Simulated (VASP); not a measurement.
These are PBE GGA, VASP's PBE PAW potentials (set 64) (plane waves; VASP) values and carry that method's errors.

A VASP calculation is set up with these files.

**INCAR**
```
SYSTEM = Cd3MgO4
PREC = Accurate
ENCUT = 500
EDIFF = 1E-6
NELM = 100
ALGO = Normal
LREAL = .FALSE.
LASPH = .TRUE.
ISMEAR = 0
SIGMA = 0.05
GGA = PE
LMAXMIX = 4
LWAVE = .FALSE.
LCHARG = .FALSE.
ICHARG = 11
```

**POSCAR**
```
Cd3MgO4
1
    4.6893246858     0.0000000000     0.0000000000
    0.0000000000     4.6893246858     0.0000000000
    0.0000000000     0.0000000000     4.6893246858
Mg O Cd
1 4 3
Direct
  0.0000000000   0.0000000000   0.0000000000
  0.5000000000   0.5000000000   0.5000000000
  0.0000000000   0.0000000000   0.5000000000
  0.0000000000   0.5000000000   0.0000000000
  0.5000000000   0.0000000000   0.0000000000
  0.5000000000   0.5000000000   0.0000000000
  0.5000000000   0.0000000000   0.5000000000
  0.0000000000   0.5000000000   0.5000000000
```

KPOINTS:
```
k-points along high-symmetry lines
15
Line-mode
Reciprocal
  0.000000   0.000000   0.000000 ! GAMMA
  0.000000   0.500000   0.000000 ! X

  0.000000   0.500000   0.000000 ! X
  0.500000   0.500000   0.000000 ! M

  0.500000   0.500000   0.000000 ! M
  0.000000   0.000000   0.000000 ! GAMMA

  0.000000   0.000000   0.000000 ! GAMMA
  0.500000   0.500000   0.500000 ! R

  0.500000   0.500000   0.500000 ! R
  0.000000   0.500000   0.000000 ! X

  0.500000   0.500000   0.500000 ! R
  0.500000   0.500000   0.000000 ! M
```

POTCAR, in this order: Mg O Cd (PBE.64 set). Program: vasp_std. Read from the step before: CHGCAR.

Output

OUTCAR:
```
 ion  position               nearest neighbor table
   1  0.000  0.000  0.000-   3 2.34   4 2.34   5 2.34   3 2.34   4 2.34   5 2.34   6 3.32   7 3.32
                             8 3.32   7 3.32   6 3.32   8 3.32   8 3.32   8 3.32   6 3.32   7 3.32
   2  0.500  0.500  0.500-   6 2.34   7 2.34   8 2.34   6 2.34   7 2.34   8 2.34
   3  0.000  0.000  0.500-   1 2.34   7 2.34   8 2.34   1 2.34   8 2.34   7 2.34
   4  0.000  0.500  0.000-   1 2.34   6 2.34   8 2.34   8 2.34   1 2.34   6 2.34
   5  0.500  0.000  0.000-   1 2.34   6 2.34   7 2.34   7 2.34   6 2.34   1 2.34
   6  0.500  0.500  0.000-   2 2.34   4 2.34   5 2.34   2 2.34   5 2.34   4 2.34   1 3.32   7 3.32
                             8 3.32   1 3.32   7 3.32   7 3.32   7 3.32   1 3.32   8 3.32   8 3.32
   7  0.500  0.000  0.500-   2 2.34   3 2.34   5 2.34   5 2.34   2 2.34   3 2.34   1 3.32   1 3.32
                             6 3.32   6 3.32   6 3.32   8 3.32   6 3.32   1 3.32   8 3.32   8 3.32
   8  0.000  0.500  0.500-   2 2.34   3 2.34   4 2.34   4 2.34   3 2.34   2 2.34   1 3.32   1 3.32
                             6 3.32   1 3.32   6 3.32   7 3.32   1 3.32   7 3.32   6 3.32   7 3.32
  LATTYP: Found a simple cubic cell.
 ALAT       =     4.6893246858
 Subroutine PRICEL returns:
 Original cell was already a primitive cell.
 Subroutine GETGRP returns: Found 48 space group operations
The static configuration has the point symmetry O_h .
The dynamic configuration has the point symmetry O_h .
 Subroutine INISYM returns: Found 48 space group operations
   k-points           NKPTS =     90   k-points in BZ     NKDIM =     90   number of bands    NBANDS=     37
   number of dos      NEDOS =    301   number of ions     NIONS =      8
   total plane-waves  NPLWV =  46656
   dimension x,y,z NGX =    36 NGY =   36 NGZ =   36
   dimension x,y,z NGXF=    72 NGYF=   72 NGZF=   72
   ions per type =               1   4   3
   PREC   = accura    normal or accurate (medium, high low for compatibility)
   ISTART =      0    job   : 0-new  1-cont  2-samecut
   ICHARG =     11    charge: 1-file 2-atom 10-const
   ISPIN  =      1    spin polarized calculation?
   LNONCOLLINEAR =      F non collinear calculations
   LSORBIT =      F    spin-orbit coupling
   INIWAV =      1    electr: 0-lowe 1-rand  2-diag
   ENCUT  =  500.0 eV  36.75 Ry    6.06 a.u.   8.55  8.55  8.55*2*pi/ulx,y,z
   NELM   =    100;   NELMIN=  2; NELMDL= -5     # of ELM steps
   EDIFF  = 0.1E-05   stopping-criterion for ELM
   LREAL  =      F    real-space projection
   NLSPLINE    = F    spline interpolate recip. space projectors
   LMAXMIX     =    4 max onsite mixed and CHGCAR
   VOSKOWN=      0    Vosko Wilk Nusair interpolation
   EDIFFG = 0.1E-04   stopping-criterion for IOM
   NSW    =      0    number of steps for IOM
   NBLOCK =      1;   KBLOCK =      1    inner block; outer block
   IBRION =     -1    ionic relax: 0-MD 1-quasi-New 2-CG
   NFREE  =      0    steps in history (QN), initial steepest desc. (CG)
   ISIF   =      2    stress and relaxation
   ISYM   =      2    0-nonsym 1-usesym 2-fastsym
   TEIN   =    0.0    initial temperature
   TEBEG  =    0.0;   TEEND  =   0.0 temperature during run
   SMASS  =  -3.00    Nose mass-parameter (am)
   PSTRESS=    0.0 pullay stress
   NELECT =      62.0000    total number of electrons
   EFERMI =   0.00;   METHOD = LEGACY
   ISMEAR =     0;   SIGMA  =   0.05  broadening in eV -4-tet -1-fermi 0-gaus
   IALGO  =     38    algorithm
   LDIAG  =      T    sub-space diagonalisation (order eigenvalues)
   IMIX   =      4    mixing-type and parameters
     AMIX     =   0.40;   BMIX     =  1.00
     AMIX_MAG =   1.60;   BMIX_MAG =  1.00
     AMIN     =   0.10
   GGA     = PE    functional components
   VOSKOWN =     0    Vosko Wilk Nusair interpolation
   LHFCALC =     F    Hartree Fock is set to
   LHFONE  =     F    Hartree Fock one center treatment
   AEXX    =    0.0000 exact exchange contribution
   IVDW    =     0    specifies the selected vdW correction
   LEPSILON=     F    determine dielectric tensor
   LRPA    =     F    only Hartree local field effects (RPA)
  energy-cutoff  :      500.00
  volume of cell :      103.12
      direct lattice vectors                 reciprocal lattice vectors
     4.689324686  0.000000000  0.000000000     0.213250322  0.000000000  0.000000000
     0.000000000  4.689324686  0.000000000     0.000000000  0.213250322  0.000000000
     0.000000000  0.000000000  4.689324686     0.000000000  0.000000000  0.213250322
...
```

### OSZICAR
```
       N       E                     dE             d eps       ncg     rms          rms(c)
DAV:   1     0.500929952834E+03    0.50093E+03   -0.32935E+04  6764   0.162E+03
DAV:   2     0.133519192934E+01   -0.49959E+03   -0.48214E+03  7308   0.424E+02
DAV:   3    -0.330999569159E+02   -0.34435E+02   -0.33943E+02  7729   0.112E+02
DAV:   4    -0.335566420508E+02   -0.45669E+00   -0.45458E+00  7446   0.122E+01
DAV:   5    -0.335635830525E+02   -0.69410E-02   -0.69375E-02  7840   0.117E+00
DAV:   6    -0.335637119363E+02   -0.12888E-03   -0.12886E-03  7578   0.118E-01
DAV:   7    -0.335637141428E+02   -0.22065E-05   -0.22063E-05  6602   0.142E-02
DAV:   8    -0.335637142089E+02   -0.66163E-07   -0.66266E-07  5286   0.216E-03
   1 F= -.33563714E+02 E0= -.33560675E+02  d E =-.607901E-02
```

File OUTCAR:
```
 val. band max:        2.1557281769   @ k =   0.5000   0.5000   0.5000

 cond. band min:       2.1805995284   @ k =   0.0357   0.0357   0.0357



 k-point     1 :       0.0000    0.0000    0.0000
  band No.  band energies     occupation
      1     -15.1901      2.00000
      2     -14.5898      2.00000
      3     -14.4565      2.00000
      4     -14.4565      2.00000
      5      -4.8864      2.00000
      6      -4.8864      2.00000
      7      -4.8864      2.00000
      8      -4.3204      2.00000
      9      -4.3204      2.00000
     10      -4.3204      2.00000
     11      -4.1875      2.00000
     12      -4.1875      2.00000
     13      -4.0109      2.00000
     14      -3.8868      2.00000
     15      -3.8868      2.00000
     16      -3.8868      2.00000
     17      -3.7515      2.00000
     18      -3.7515      2.00000
     19      -3.5631      2.00000
     20      -2.1547      2.00000
     21      -2.1547      2.00000
     22      -2.1547      2.00000
     23      -0.1636      2.00000
     24      -0.1636      2.00000
     25      -0.1636      2.00000
     26      -0.1000      2.00000
     27      -0.1000      2.00000
     28      -0.1000      2.00000
     29       0.8470      2.00000
     30       0.8470      2.00000
     31       0.8470      2.00000
     32       1.9962      2.00000
     33       6.0350      0.00000
     34       6.0350      0.00000
     35       7.5860      0.00000
     36      10.8075      0.00000
     37      10.8075      0.00000

 k-point     2 :       0.0000    0.0357    0.0000
  band No.  band energies     occupation
      1     -15.1872      2.00000
      2     -14.5891      2.00000
      3     -14.4574      2.00000
      4     -14.4551      2.00000
      5      -4.8857      2.00000
      6      -4.8853      2.00000
      7      -4.8853      2.00000
      8      -4.3222      2.00000
      9      -4.3222      2.00000
     10      -4.3211      2.00000
     11      -4.1964      2.00000
     12      -4.1874      2.00000
...
```

The printed band maximum and minimum are only the highest filled and lowest empty levels on this path, not the edges of a gap. At Γ 32 bands are filled, though 62 electrons would fill just 31 in an insulator: the valence and conduction bands overlap, and PBE makes this structure a metal.

The density is held fixed in this step, so its total energy and stress have no physical meaning.

The structure was generated: Cd3MgO4 was put into an ordered model structure (Pm-3m), which need not be its known phase. It was relaxed first, which changed the volume by +8 %.
